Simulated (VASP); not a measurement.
A run of VASP 6.6.1:

The input INCAR:

```
PREC = Accurate ; ENCUT = 520
EDIFF = 1E-6 ; ISMEAR = 0
SIGMA = 0.02 ; LREAL = False
LASPH = True ; NELM = 60
ALGO = Fast ; ISIF = 2
LWAVE = False ; LCHARG = False
GGA = PE
```

File KPOINTS:

```
regular mesh
0
Gamma
  8 8 8
```

File POSCAR:

```
Ga2PN                                   
1.0
    0.0000000000     -2.5175555034     -2.5175555034
   -2.5175555034      0.0000000000     -2.5175555034
    2.5605673334      2.5605673334     -5.0781228368
  Ga              N               P             
     2     1     1
Direct
     0.5104814252115121    0.5104814252115121    0.4685557243654634
     0.9875015257076369    0.9875015257076369    0.0374954228770894
     0.8758184788207041    0.8758184788207041    0.3725445635378878
     0.3761985702601469    0.3761985702601469    0.8714042892195595
```

KPOINTS_OPT

```
path GLB1,BZGX,QFP1Z,LP
20
line-mode
reciprocal
 0.0000000000  0.0000000000  0.0000000000  G
 0.0000000000 -0.5000000000  0.0000000000  L

 0.0000000000 -0.5000000000  0.0000000000  L
 0.3750000000 -0.3125000000  0.1875000000  B1

 0.3125000000 -0.3125000000  0.5000000000  B
 0.0000000000  0.0000000000  0.5000000000  Z

 0.0000000000  0.0000000000  0.5000000000  Z
 0.0000000000  0.0000000000  0.0000000000  G

 0.0000000000  0.0000000000  0.0000000000  G
 0.3437500000 -0.3437500000  0.0000000000  X

 0.3437500000 -0.3125000000  0.3437500000  Q
 0.5000000000  0.0000000000  0.5000000000  F

 0.5000000000  0.0000000000  0.5000000000  F
 0.4687500000  0.0000000000  0.6562500000  P1

 0.4687500000  0.0000000000  0.6562500000  P1
 0.0000000000  0.0000000000  0.5000000000  Z

 0.0000000000 -0.5000000000  0.0000000000  L
 0.0000000000 -0.4687500000  0.3437500000  P
```

Potentials or basis: VASP PAW PBE potentials, release 64 (Ga_d, N, P).

Run with:

```console
$ cat potpaw_PBE.64/Ga_d/POTCAR potpaw_PBE.64/N/POTCAR potpaw_PBE.64/P/POTCAR > POTCAR
$ mpirun -np 1 vasp_std > vasp.out
```

Hardware: 1 thread of Intel(R) Xeon(R) Platinum 8488C (Sapphire Rapids), with other jobs on the host.

Estimate the wall time of this run.

Run time: 3.9 min on 1 thread of Intel(R) Xeon(R) Platinum 8488C (Sapphire Rapids) (shared host), peak memory 0.29 GiB. Counts: scf iterations 47, k points 65.
